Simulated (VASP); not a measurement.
These are PBE GGA, VASP's PBE PAW potentials (set 64) (plane waves; VASP 6.6.1) values and carry that method's errors.

A VASP calculation is set up with these files.

**POSCAR**
```
TiTe
1
    4.6409360000     0.0000000000     0.0000000000
   -2.3204680000     4.0191680000     0.0000000000
    0.0000000000     0.0000000000     7.6007810000
Ti Te
2 2
Direct
  0.6703030000   0.3297590000   0.0080020000
  0.3422680000   0.6864740000   0.4977570000
  0.6573940000   0.3218690000   0.6167410000
  0.3300350000   0.6618980000   0.1279000000
```

### INCAR
```
SYSTEM  =  TiTe
PREC  =  Accurate; ENCUT  =  300; LREAL  =  .FALSE.
LASPH  =  .TRUE.
EDIFF  =  1E-6; NELM  =  100; ALGO  =  Normal
LMAXMIX  =  4
ISMEAR  =  -1; SIGMA  =  0.05
GGA  =  PE
ISIF  =  2
LWAVE  =  .FALSE.; LCHARG  =  .FALSE.
```

File KPOINTS:
```
Automatic
0
G
  3 3 2
```

POTCAR, in this order: Ti_sv Te (PBE.64 set). Program: vasp_std.

At this cut-off the stress carries a Pulay error, which pulls relaxed volumes low. Unless said otherwise, spin-orbit coupling is left out, though it shifts the bands of the heavy elements here.

Q: Estimate the energy per atom (σ→0), pressure, largest force, band gap (on the k-mesh).

A: 
```json
{
 "energy per atom (σ→0)": "-5.415 eV/atom",
 "band gap (on the k-mesh)": "none (metal, semimetal or under 0.01 eV)",
 "pressure": "-5.28 GPa",
 "largest_force": "0.857 eV/Å"
}
```

File OSZICAR:
```
...
DAV:  12    -0.217070289962E+02   -0.72096E-03   -0.95566E-03   634   0.496E-01    0.152E-01
DAV:  13    -0.217073493691E+02   -0.32037E-03   -0.14790E-03   612   0.183E-01    0.516E-02
DAV:  14    -0.217074062740E+02   -0.56905E-04   -0.53006E-04   572   0.750E-02    0.409E-02
DAV:  15    -0.217074299562E+02   -0.23682E-04   -0.38527E-04   626   0.650E-02    0.316E-02
DAV:  16    -0.217074295408E+02    0.41540E-06   -0.10764E-04   530   0.306E-02    0.468E-03
DAV:  17    -0.217074315434E+02   -0.20026E-05   -0.15640E-05   454   0.111E-02    0.217E-03
DAV:  18    -0.217074322317E+02   -0.68837E-06   -0.59467E-06   376   0.572E-03
   1 F= -.21707432E+02 E0= -.21660382E+02  d E =-.941015E-01
```

The structure was generated: TiTe was put into an ordered model structure, which need not be its known phase. The cell was not relaxed at this level, atoms are displaced from their ideal sites. The run is not spin-polarised: magnetic states, which the partly filled Ti d shell may favour, were not tried, and they could lower the energy and change the bands at the Fermi level. The k-mesh is coarse (spacing up to 0.52 per Å, 2π included), so the numbers may not be converged in it.
